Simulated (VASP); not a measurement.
# BiRhO3 (Pm-3m) in VASP: single point with r2SCAN

Aim: the single point of BiRhO3 with r2SCAN.

Everything below comes from runs of VASP 6.6.1. Logs are shortened: lines on timing, memory, paths and dates and some standing lists are left out, and cuts for length are marked.

## 1. The cell of the first run

The structure is cubic, space group Pm-3m (No. 221). The conventional cell has a = 4.050 Å, b = 4.050 Å, c = 4.050 Å, α = 90.00°, β = 90.00°, γ = 90.00°. Within 2.7 Å of Rh (site symmetry m-3m) lie 6 O at 2.03 Å. O (site symmetry 4/mmm) has 2 Rh at 2.03 Å within 2.7 Å. Bi (site symmetry m-3m) has 12 O at 2.86 Å and 8 Rh at 3.51 Å within 3.8 Å.

## 2. Single point, r2SCAN, collinear spin, ferromagnetic start

The input, POSCAR:

```
BiRhO3
1.0
    4.0504026500      0.0000000000      0.0000000000
    0.0000000000      4.0504026500      0.0000000000
    0.0000000000      0.0000000000      4.0504026500
Rh O Bi
1 3 1
Direct
    0.0000000000      0.0000000000      0.0000000000
    0.5000000000      0.0000000000      0.0000000000
    0.0000000000      0.5000000000      0.0000000000
    0.0000000000      0.0000000000      0.5000000000
    0.5000000000      0.5000000000      0.5000000000
```

The input, INCAR.step1:

```
ALGO = Normal
EDIFF = 1E-4
ENCUT = 520
GGA = PE
ISMEAR = -1
ISPIN = 2
LASPH = T
LCHARG = F
LMAXMIX = 4
LREAL = F
LWAVE = T
MAGMOM = 4 0 0 0 0
NBANDS = 36
NELM = 150
PREC = Accurate
SIGMA = 0.0359
```

The input, INCAR.step2:

```
ALGO = Normal
EDIFF = 1E-7
ENCUT = 520
ISIF = 2
ISMEAR = -1
ISPIN = 2
ISTART = 1
LASPH = T
LCHARG = T
LELF = T
LMAXMIX = 4
LMIXTAU = T
LORBIT = 11
LREAL = F
LVHAR = T
LWAVE = F
MAGMOM = 4 0 0 0 0
METAGGA = R2SCAN
NBANDS = 36
NELM = 150
PREC = Accurate
SIGMA = 0.0359
```

The input, KPOINTS:

```
k-points
0
Gamma
  6 6 6
```

Potentials or basis: VASP PAW PBE potentials, release 64 (Rh_pv, O, Bi_d).

Run with:

```sh
$ cat potpaw_PBE.64/Rh_pv/POTCAR potpaw_PBE.64/O/POTCAR potpaw_PBE.64/Bi_d/POTCAR > POTCAR
$ cp INCAR.step1 INCAR
$ mpirun -np 1 vasp_std > vasp.out
$ cp INCAR.step2 INCAR
$ mpirun -np 1 vasp_std > vasp.out
```

OUTCAR:

```text
EDIFF = 1E-7
   ENCUT = 520
   ISIF = 2
   ISMEAR = -1
   ISPIN = 2
   ISTART = 1
   LASPH = T
   LORBIT = 11
   LREAL = F
   METAGGA = R2SCAN
   NELM = 150
   PREC = Accurate

 ion  position               nearest neighbor table
   1  0.000  0.000  0.000-   2 2.03   3 2.03   4 2.03   4 2.03   3 2.03   2 2.03   5 3.51   5 3.51
                             5 3.51   5 3.51   5 3.51   5 3.51   5 3.51   5 3.51
   2  0.500  0.000  0.000-   1 2.03   1 2.03   5 2.86   5 2.86   5 2.86   5 2.86
   3  0.000  0.500  0.000-   1 2.03   1 2.03   5 2.86   5 2.86   5 2.86   5 2.86
   4  0.000  0.000  0.500-   1 2.03   1 2.03   5 2.86   5 2.86   5 2.86   5 2.86
   5  0.500  0.500  0.500-   2 2.86   3 2.86   4 2.86   2 2.86   3 2.86   2 2.86   4 2.86   2 2.86
                             3 2.86   4 2.86   3 2.86   4 2.86   1 3.51   1 3.51   1 3.51   1 3.51

  LATTYP: Found a simple cubic cell.
 ALAT       =     4.0504026500

  Lattice vectors:

 A1 = (   4.0504026500,   0.0000000000,   0.0000000000)
 A2 = (   0.0000000000,   4.0504026500,   0.0000000000)
 A3 = (   0.0000000000,   0.0000000000,   4.0504026500)

Analysis of symmetry for initial positions (statically):
=====================================================================
 Subroutine PRICEL returns:
 Original cell was already a primitive cell.

 Routine SETGRP: Setting up the symmetry group for a
 simple cubic supercell.

 Subroutine GETGRP returns: Found 48 space group operations
 (whereof 48 operations were pure point group operations)
 out of a pool of 48 trial point group operations.

The static configuration has the point symmetry O_h .

Analysis of symmetry for dynamics (positions and initial velocities):
=====================================================================
 Subroutine PRICEL returns:
 Original cell was already a primitive cell.

 Routine SETGRP: Setting up the symmetry group for a
 simple cubic supercell.

 Subroutine GETGRP returns: Found 48 space group operations
 (whereof 48 operations were pure point group operations)
 out of a pool of 48 trial point group operations.

The dynamic configuration has the point symmetry O_h .

Analysis of structural, dynamic, and magnetic symmetry:
=====================================================================
 Subroutine PRICEL returns:
 Original cell was already a primitive cell.

 Routine SETGRP: Setting up the symmetry group for a
 simple cubic supercell.

 Subroutine GETGRP returns: Found 48 space group operations
 (whereof 48 operations were pure point group operations)
 out of a pool of 48 trial point group operations.

The overall configuration has the point symmetry O_h .

 Subroutine INISYM returns: Found 48 space group operations
 (whereof 48 operations are pure point group operations),
 and found     1 'primitive' translations

----------------------------------------------------------------------------------------

                                     Primitive cell

  volume of cell :      66.4499

  direct lattice vectors                    reciprocal lattice vectors
     4.050402650  0.000000000  0.000000000     0.246889035  0.000000000  0.000000000
     0.000000000  4.050402650  0.000000000     0.000000000  0.246889035  0.000000000
     0.000000000  0.000000000  4.050402650     0.000000000  0.000000000  0.246889035

  length of vectors
     4.050402650  4.050402650  4.050402650     0.246889035  0.246889035  0.246889035

  position of ions in fractional coordinates (direct lattice)
     0.000000000  0.000000000  0.000000000
     0.500000000  0.000000000  0.000000000
     0.000000000  0.500000000  0.000000000
     0.000000000  0.000000000  0.500000000
     0.500000000  0.500000000  0.500000000

  ion indices of the primitive-cell ions
   primitive index   ion index
                 1           1
                 2           2
                 3           3
                 4           4
                 5           5

----------------------------------------------------------------------------------------

 KPOINTS: k-points
[... 25 lines left out ...]
  0.000000  0.000000  0.000000      1.000000
  0.166667  0.000000  0.000000      6.000000
  0.333333  0.000000  0.000000      6.000000
  0.500000  0.000000  0.000000      3.000000
  0.166667  0.166667  0.000000     12.000000
  0.333333  0.166667  0.000000     24.000000
[... 12 lines left out ...]
  0.500000  0.500000  0.333333      6.000000
  0.500000  0.500000  0.500000      1.000000
   k-points           NKPTS =     20   k-points in BZ     NKDIM =     20   number of bands    NBANDS=     36
   number of dos      NEDOS =    301   number of ions     NIONS =      5
   total plane-waves  NPLWV =  27000
   dimension x,y,z NGX =    30 NGY =   30 NGZ =   30
   dimension x,y,z NGXF=    60 NGYF=   60 NGZF=   60
   ions per type =               1   3   1
   NGX,Y,Z   is equivalent  to a cutoff of  12.31, 12.31, 12.31 a.u.
   NGXF,Y,Z  is equivalent  to a cutoff of  24.63, 24.63, 24.63 a.u.
 SYSTEM =  unknown system
   PREC   = accura    normal or accurate (medium, high low for compatibility)
   ISTART =      1    job   : 0-new  1-cont  2-samecut
   ICHARG =      0    charge: 1-file 2-atom 10-const
   ISPIN  =      2    spin polarized calculation?
   LNONCOLLINEAR =      F non collinear calculations
   LSORBIT =      F    spin-orbit coupling
   LASPH  =      T    aspherical Exc in radial PAW
   ENCUT  =  520.0 eV  38.22 Ry    6.18 a.u.   7.53  7.53  7.53*2*pi/ulx,y,z
   NELM   =    150;   NELMIN=  2; NELMDL=  0     # of ELM steps
   EDIFF  = 0.1E-06   stopping-criterion for ELM
   LREAL  =      F    real-space projection
   EDIFFG = 0.1E-05   stopping-criterion for IOM
   NSW    =      0    number of steps for IOM
   IBRION =     -1    ionic relax: 0-MD 1-quasi-New 2-CG
   NFREE  =      0    steps in history (QN), initial steepest desc. (CG)
   ISIF   =      2    stress and relaxation
   ISYM   =      2    0-nonsym 1-usesym 2-fastsym
   POTIM  = 0.5000    time-step for ionic-motion
   TEBEG  =    0.0;   TEEND  =   0.0 temperature during run
   PSTRESS=    0.0 pullay stress
   NELECT =      48.0000    total number of electrons
   NUPDOWN=      -1.0000    fix difference up-down
   EMIN   =  10.00;   EMAX   =-10.00  energy-range for DOS
   EFERMI =   0.00;   METHOD = LEGACY
   ISMEAR =    -1;   SIGMA  =   0.04  broadening in eV -4-tet -1-fermi 0-gaus
   EFERMI_NEDOS =   21; number of points for ismear=-14 and -15
   IALGO  =     38    algorithm
   IMIX   =      4    mixing-type and parameters
     AMIX     =   0.40;   BMIX     =  1.00
     AMIX_MAG =   1.60;   BMIX_MAG =  1.00
  volume/ion in A,a.u.               =      13.29        89.69
  Fermi-wavevector in a.u.,A,eV,Ry     =   1.468894  2.775807 29.356594  2.157649
  Thomas-Fermi vector in A             =   2.584337
   LORBIT       =     11    0 simple, 1 ext, 2 COOP (PROOUT), +10 PAW based schemes
   METAGGA = R2SCAN    functional components
   LHFCALC =     F    Hartree Fock is set to
   AEXX    =    0.0000 exact exchange contribution
   IVDW    =     0    specifies the selected vdW correction
   LEPSILON=     F    determine dielectric tensor
   LRPA    =     F    only Hartree local field effects (RPA)
 spin polarized calculation
  energy-cutoff  :      520.00
  volume of cell :       66.45
 maximum number of plane-waves:      1811
   NGX = 15   NGY = 15   NGZ = 15

 number of electron      47.9999991 magnetization      -0.0000012

 number of electron      47.9999991 magnetization       0.0000006

 Free energy of the ion-electron system (eV)
  ---------------------------------------------------
  ext. energy  EPLUGINS =         0.00000000
  ---------------------------------------------------
  free energy    TOTEN  =      -104.12950482 eV

  energy without entropy =     -104.12355996  energy(sigma->0) =     -104.12653239

 E-fermi :   7.3757     XC(G=0): -12.2572

 val. band max:        7.3153066643   @ k =   0.3333   0.3333   0.0000
 cond. band min:       7.5659317716   @ k =   0.5000   0.3333   0.0000
 fundamental gap:      0.2506251073
 Fermi energy:         7.3756662948

 spin component 1

 k-point     1 :       0.0000    0.0000    0.0000
  band No.  band energies     occupation
      1     -40.9697      1.00000
      2     -40.9697      1.00000
      3     -40.9697      1.00000
      4     -17.6263      1.00000
      5     -17.6263      1.00000
      6     -17.5806      1.00000
[... 769 lines left out ...]
     35      23.9021      0.00000
     36      23.9021      0.00000
 Fermi energy:         7.3756662948

 spin component 2

 k-point     1 :       0.0000    0.0000    0.0000
  band No.  band energies     occupation
      1     -40.9697      1.00000
      2     -40.9697      1.00000
      3     -40.9697      1.00000
      4     -17.6263      1.00000
      5     -17.6263      1.00000
      6     -17.5806      1.00000
[... 769 lines left out ...]
     35      23.9021      0.00000
     36      23.9021      0.00000

------------------------ aborting loop because EDIFF is reached ----------------------------------------

  FORCE on cell =-STRESS in cart. coord.  units (eV):
  Direction    XX          YY          ZZ          XY          YZ          ZX
  --------------------------------------------------------------------------------------
  -------------------------------------------------------------------------------------
  Total       -5.2520830     -5.2520830     -5.2520830      0.0000000      0.0000000     -0.0000000
  in kB     -126.6331953   -126.6331953   -126.6331953      0.0000000      0.0000000     -0.0000000
  external PRESSURE =    -126.6331953 kB  Pullay stress =       0.0000000 kB

 VOLUME and BASIS-vectors are now :
 -----------------------------------------------------------------------------
  energy-cutoff  :      520.00
  volume of cell :       66.45
      direct lattice vectors                 reciprocal lattice vectors
     4.050402650  0.000000000  0.000000000     0.246889035  0.000000000  0.000000000
     0.000000000  4.050402650  0.000000000     0.000000000  0.246889035  0.000000000
     0.000000000  0.000000000  4.050402650     0.000000000  0.000000000  0.246889035

 POSITION                                       TOTAL-FORCE (eV/Angst)
 -----------------------------------------------------------------------------------
      0.00000      0.00000      0.00000         0.000000      0.000000      0.000000
      2.02520      0.00000      0.00000         0.000000      0.000000      0.000000
      0.00000      2.02520      0.00000         0.000000      0.000000      0.000000
      0.00000      0.00000      2.02520         0.000000      0.000000      0.000000
      2.02520      2.02520      2.02520         0.000000      0.000000      0.000000
 -----------------------------------------------------------------------------------
    total drift:                                0.000000     -0.000000      0.000000

  FREE ENERGIE OF THE ION-ELECTRON SYSTEM (eV)
  ---------------------------------------------------
  free  energy   TOTEN  =      -104.1295048213 eV

  energy  without entropy=     -104.1235599612  energy(sigma->0) =     -104.12653239

 total charge

# of ion       s       p       d       tot
------------------------------------------
    1        0.316   6.308   6.967  13.592
    2        1.572   3.384   0.000   4.956
    3        1.572   3.384   0.000   4.956
    4        1.572   3.384   0.000   4.956
    5        1.629   0.677   9.940  12.246
--------------------------------------------------
tot          6.660  17.139  16.907  40.706

 magnetization (x)

# of ion       s       p       d       tot
------------------------------------------
    1        0.000   0.000   0.000   0.000
    2       -0.000   0.000   0.000   0.000
    3       -0.000   0.000   0.000   0.000
    4       -0.000   0.000   0.000   0.000
    5       -0.000  -0.000  -0.000  -0.000
--------------------------------------------------
tot          0.000  -0.000   0.000   0.000
```

Wall time 4.4 min (1 thread of AMD EPYC 7R43 (Zen 3), shared host); peak memory 0.21 GiB.

Results:

```yaml
Free_energy: -104.1295 eV
Pressure: -12.7 GPa
Band_gap_on_the_k_mesh: zero (filled and empty bands overlap)
Net_moment: 0.00 μB per cell
Valence_electrons_inside_the_program's_atomic_spheres: Rh 13.59; O 4.96; Bi 12.25
```

Levels at points of the mesh, in eV from the Fermi level:
Spin up:
```tsv
k point	band 21	band 22	band 23	band 24	band 25	band 26	band 27	band 28
(0.00, 0.00, 0.00)	-2.77	-2.44	-2.44	-2.44	-0.13	-0.13	3.72	3.72
(0.50, 0.00, 0.00)	-2.49	-2.43	-0.33	-0.33	-0.27	-0.13	2.68	2.68
(0.50, 0.50, 0.00)	-1.90	-0.20	-0.20	0.37	1.13	1.37	2.09	2.09
(0.50, 0.50, 0.50)	-1.92	-0.42	-0.42	-0.42	3.57	3.57	3.57	5.02
```
Spin down:
```csv
k point,band 22,band 23,band 24,band 25,band 26,band 27
"(0.00, 0.00, 0.00)",-2.44,-2.44,-2.44,-0.13,-0.13,3.72
"(0.50, 0.00, 0.00)",-2.43,-0.33,-0.33,-0.27,-0.13,2.68
"(0.50, 0.50, 0.00)",-0.20,-0.20,0.37,1.13,1.37,2.09
"(0.50, 0.50, 0.50)",-0.42,-0.42,-0.42,3.57,3.57,3.57
```

Caveat: the cell stands under tension; the PAW data sets were made with another functional, which shifts forces and pressure a little; spin-orbit coupling is left out, which moves the levels of the heavy elements.
